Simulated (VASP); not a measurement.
# Nb in VASP: a series of runs, part 2 of 2

VASP 6.6.1. Earlier steps stand in the parts before.

## (3) Single point, r2SCAN, collinear spin, typed start

POSCAR reads:

```
Nb
1.0
    3.0690000000      0.0000000000      0.0000000000
   -1.5345000000      2.6578320000      0.0000000000
    0.0000000000      0.0000000000     14.0000000000
Nb
1
Direct
    0.0000000000      0.0000000000      0.5000000000
```

INCAR.step1 reads:

```
SYSTEM = Nb
PREC = Accurate ; ENCUT = 520
ISMEAR = -1 ; SIGMA = 0.05
LREAL = .False. ; LASPH = .True.
NELM = 150 ; ISPIN = 2
MAGMOM = 1.429 ; NUPDOWN = 1.429
LMAXMIX = 4 ; NBANDS = 16
GGA = PE ; ALGO = Normal
EDIFF = 1E-4 ; LWAVE = .True.
LCHARG = .False.
```

INCAR.step2 reads:

```
SYSTEM = Nb
PREC = Accurate ; ENCUT = 520
EDIFF = 1E-7 ; ISMEAR = -1
SIGMA = 0.05 ; LREAL = .False.
LASPH = .True. ; NELM = 150
ALGO = Normal ; ISIF = 2
LWAVE = .False. ; LCHARG = .False.
ISPIN = 2 ; MAGMOM = 1.429
LORBIT = 11 ; NUPDOWN = 1.429
LMAXMIX = 4 ; METAGGA = R2SCAN
LMIXTAU = .True. ; NBANDS = 16
ISTART = 1
```

KPOINTS reads:

```
Automatic mesh
0
Gamma
  7 7 1
  0 0 0
```

Potentials or basis: VASP PAW PBE potentials, release 64 (Nb_sv).

The run is started by

```sh
$ cat potpaw_PBE.64/Nb_sv/POTCAR > POTCAR
$ cp INCAR.step1 INCAR
$ mpirun -np 1 vasp_std > vasp.out
$ cp INCAR.step2 INCAR
$ mpirun -np 1 vasp_std > vasp.out
```

OUTCAR:

```text
SYSTEM = Nb
   PREC = Accurate
   ENCUT = 520
   EDIFF = 1E-7
   ISMEAR = -1
   LREAL = .False.
   LASPH = .True.
   NELM = 150
   ISIF = 2
   ISPIN = 2
   LORBIT = 11
   NUPDOWN = 1.429
   METAGGA = R2SCAN
   ISTART = 1

 ion  position               nearest neighbor table
   1  0.000  0.000  0.500-

  LATTYP: Found a hexagonal cell.
 ALAT       =     3.0690000000
 C/A-ratio  =     4.5617464972

  Lattice vectors:

 A1 = (   3.0690000000,   0.0000000000,   0.0000000000)
 A2 = (  -1.5345000000,   2.6578320000,   0.0000000000)
 A3 = (   0.0000000000,   0.0000000000,  14.0000000000)

Analysis of symmetry for initial positions (statically):
=====================================================================
 Subroutine PRICEL returns:
 Original cell was already a primitive cell.

 Routine SETGRP: Setting up the symmetry group for a
 hexagonal supercell.

 Subroutine GETGRP returns: Found 24 space group operations
 (whereof 24 operations were pure point group operations)
 out of a pool of 24 trial point group operations.

The static configuration has the point symmetry D_6h.

Analysis of symmetry for dynamics (positions and initial velocities):
=====================================================================
 Subroutine PRICEL returns:
 Original cell was already a primitive cell.

 Routine SETGRP: Setting up the symmetry group for a
 hexagonal supercell.

 Subroutine GETGRP returns: Found 24 space group operations
 (whereof 24 operations were pure point group operations)
 out of a pool of 24 trial point group operations.

The dynamic configuration has the point symmetry D_6h.

Analysis of structural, dynamic, and magnetic symmetry:
=====================================================================
 Subroutine PRICEL returns:
 Original cell was already a primitive cell.

 Routine SETGRP: Setting up the symmetry group for a
 hexagonal supercell.

 Subroutine GETGRP returns: Found 24 space group operations
 (whereof 24 operations were pure point group operations)
 out of a pool of 24 trial point group operations.

The overall configuration has the point symmetry D_6h.

 Subroutine INISYM returns: Found 24 space group operations
 (whereof 24 operations are pure point group operations),
 and found     1 'primitive' translations

----------------------------------------------------------------------------------------

                                     Primitive cell

  volume of cell :     114.1964

  direct lattice vectors                    reciprocal lattice vectors
     3.069000000  0.000000000  0.000000000     0.325839036  0.188123252  0.000000000
    -1.534500000  2.657832000  0.000000000     0.000000000  0.376246505  0.000000000
     0.000000000  0.000000000 14.000000000     0.000000000  0.000000000  0.071428571

  length of vectors
     3.069000000  3.069000031 14.000000000     0.376246508  0.376246505  0.071428571

  position of ions in fractional coordinates (direct lattice)
     0.000000000  0.000000000  0.500000000
[... 42 lines left out ...]
   number of dos      NEDOS =    301   number of ions     NIONS =      1
   total plane-waves  NPLWV =  62208
   dimension x,y,z NGX =    24 NGY =   24 NGZ =  108
   dimension x,y,z NGXF=    48 NGYF=   48 NGZF=  216
   ions per type =               1
   NGX,Y,Z   is equivalent  to a cutoff of  13.00, 13.00, 12.82 a.u.
   NGXF,Y,Z  is equivalent  to a cutoff of  26.00, 26.00, 25.65 a.u.
 SYSTEM =  Nb
   PREC   = accura    normal or accurate (medium, high low for compatibility)
   ISTART =      1    job   : 0-new  1-cont  2-samecut
   ICHARG =      0    charge: 1-file 2-atom 10-const
   ISPIN  =      2    spin polarized calculation?
   LNONCOLLINEAR =      F non collinear calculations
   LSORBIT =      F    spin-orbit coupling
   LASPH  =      T    aspherical Exc in radial PAW
   ENCUT  =  520.0 eV  38.22 Ry    6.18 a.u.   5.71  5.71 26.03*2*pi/ulx,y,z
   NELM   =    150;   NELMIN=  2; NELMDL=  0     # of ELM steps
   EDIFF  = 0.1E-06   stopping-criterion for ELM
   LREAL  =      F    real-space projection
   EDIFFG = 0.1E-05   stopping-criterion for IOM
   NSW    =      0    number of steps for IOM
   IBRION =     -1    ionic relax: 0-MD 1-quasi-New 2-CG
   NFREE  =      0    steps in history (QN), initial steepest desc. (CG)
   ISIF   =      2    stress and relaxation
   ISYM   =      2    0-nonsym 1-usesym 2-fastsym
   POTIM  = 0.5000    time-step for ionic-motion
   TEBEG  =    0.0;   TEEND  =   0.0 temperature during run
   PSTRESS=    0.0 pullay stress
   NELECT =      13.0000    total number of electrons
   NUPDOWN=       1.4290    fix difference up-down
   EMIN   =  10.00;   EMAX   =-10.00  energy-range for DOS
   EFERMI =   0.00;   METHOD = LEGACY
   ISMEAR =    -1;   SIGMA  =   0.05  broadening in eV -4-tet -1-fermi 0-gaus
   EFERMI_NEDOS =   21; number of points for ismear=-14 and -15
   IALGO  =     38    algorithm
   IMIX   =      4    mixing-type and parameters
     AMIX     =   0.40;   BMIX     =  1.00
     AMIX_MAG =   1.60;   BMIX_MAG =  1.00
  volume/ion in A,a.u.               =     114.20       770.64
  Fermi-wavevector in a.u.,A,eV,Ry     =   0.793424  1.499353  8.565154  0.629521
  Thomas-Fermi vector in A             =   1.899356
   LORBIT       =     11    0 simple, 1 ext, 2 COOP (PROOUT), +10 PAW based schemes
   METAGGA = R2SCAN    functional components
   LHFCALC =     F    Hartree Fock is set to
   AEXX    =    0.0000 exact exchange contribution
   IVDW    =     0    specifies the selected vdW correction
   LEPSILON=     F    determine dielectric tensor
   LRPA    =     F    only Hartree local field effects (RPA)
 spin polarized calculation
  energy-cutoff  :      520.00
  volume of cell :      114.20
 maximum number of plane-waves:      3088
 NGX is ok and might be reduce to    24
   NGX = 11   NGY = 11   NGZ = 53

 number of electron      13.0000001 magnetization       1.4290000

 Free energy of the ion-electron system (eV)
  ---------------------------------------------------
  ext. energy  EPLUGINS =         0.00000000
  ---------------------------------------------------
  free energy    TOTEN  =       -21.74793474 eV

  energy without entropy =      -21.73291718  energy(sigma->0) =      -21.74042596

 E-fermi :  -1.9188     XC(G=0):  -3.5794

 val. band max:       -1.7728678351   @ k =   0.2857   0.2857   0.0000
 cond. band min:      -1.8666205016   @ k =   0.1429   0.1429   0.0000
 fundamental gap:     -0.0937526665
 Fermi energy:        -1.7264700843

 spin component 1

 k-point     1 :       0.0000    0.0000    0.0000
  band No.  band energies     occupation
      1     -59.1878      1.00000
      2     -34.7255      1.00000
      3     -34.0325      1.00000
      4     -34.0325      1.00000
      5      -6.7439      1.00000
      6      -2.9856      1.00000
[... 128 lines left out ...]
      2     -34.6319      1.00000
      3     -34.6105      1.00000
      4     -34.4405      1.00000
      5      -3.1697      1.00000
      6      -2.8564      1.00000
[... 8 lines left out ...]
     15       8.4961      0.00000
     16       9.1769      0.00000
 Fermi energy:        -1.9187570702

 spin component 2

 k-point     1 :       0.0000    0.0000    0.0000
  band No.  band energies     occupation
      1     -58.5280      1.00000
      2     -34.0119      1.00000
      3     -33.2903      1.00000
      4     -33.2903      1.00000
      5      -5.5889      1.00000
      6      -1.6551      0.00510
[... 129 lines left out ...]
      3     -33.8528      1.00000
      4     -33.6729      1.00000
      5      -2.1343      0.98674
      6      -2.1325      0.98628
[... 8 lines left out ...]
     15       8.8486      0.00000
     16       9.4356      0.00000

------------------------ aborting loop because EDIFF is reached ----------------------------------------

  FORCE on cell =-STRESS in cart. coord.  units (eV):
  Direction    XX          YY          ZZ          XY          YZ          ZX
  --------------------------------------------------------------------------------------
  -------------------------------------------------------------------------------------
  Total       -4.9808591     -4.9808592     -0.0254662      0.0000000      0.0000000     -0.0000000
  in kB      -69.8815270    -69.8815289     -0.3572908      0.0000000      0.0000000     -0.0000000
  external PRESSURE =     -46.7067822 kB  Pullay stress =       0.0000000 kB

 VOLUME and BASIS-vectors are now :
 -----------------------------------------------------------------------------
  energy-cutoff  :      520.00
  volume of cell :      114.20
      direct lattice vectors                 reciprocal lattice vectors
     3.069000000  0.000000000  0.000000000     0.325839036  0.188123252  0.000000000
    -1.534500000  2.657832000  0.000000000     0.000000000  0.376246505  0.000000000
     0.000000000  0.000000000 14.000000000     0.000000000  0.000000000  0.071428571

 POSITION                                       TOTAL-FORCE (eV/Angst)
 -----------------------------------------------------------------------------------
      0.00000      0.00000      7.00000         0.000000      0.000000      0.000000
 -----------------------------------------------------------------------------------
    total drift:                                0.000000      0.000000      0.000000

  FREE ENERGIE OF THE ION-ELECTRON SYSTEM (eV)
  ---------------------------------------------------
  free  energy   TOTEN  =       -21.7479347399 eV

  energy  without entropy=      -21.7329171789  energy(sigma->0) =      -21.74042596

 total charge

# of ion       s       p       d       tot
------------------------------------------
    1        2.190   5.934   2.342  10.467

 magnetization (x)

# of ion       s       p       d       tot
------------------------------------------
    1        0.026   0.041   0.703   0.771
```

Run time: 2 min. Hardware: 1 thread of Intel Xeon 6975P-C (Granite Rapids), shared host; peak memory 0.31 GiB.

What came out:

- Free energy: -21.7479 eV
- Net moment: 1.43 μB per cell
- Site moments: Nb +0.77 μB
- Valence electrons inside the program's atomic spheres: Nb 10.47

Caveat: the PAW data sets were made with another functional, which shifts forces and pressure a little; the total moment is fixed, so each spin has its own Fermi level.
